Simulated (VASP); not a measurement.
Input:

```yaml
crystal:
  lattice:
    - [-2.30385, 2.33273, 2.23776]
    - [2.30385, -2.33273, 2.23776]
    - [2.30385, 2.33273, -2.23776]
  atoms:
    - { symbol: Eu, position: [0.00000, 0.00000, 0.00000] }
```

All values below come from PBE GGA, VASP's PBE PAW potentials (set 64) (plane waves; VASP). Run with 400 eV cut-off, 10×10×10 Γ-centred mesh, first-order Methfessel-Paxton smearing of 0.10 eV, potentials Eu_2.

The 4f electrons are frozen in the core of the lanthanide potential, so 4f levels and their magnetism are missing.

Q: Give the stress tensor in GPa (positive for a compressed cell).

A: 
```
-0.99   0.00   0.00
 0.00  -1.03   0.00
 0.00   0.00  -0.78
```
The pressure is its mean diagonal, -0.93 GPa.

The compound is Eu in the bcc structure. The cell was not relaxed at this level, and the lattice is strained from cubic to orthorhombic.
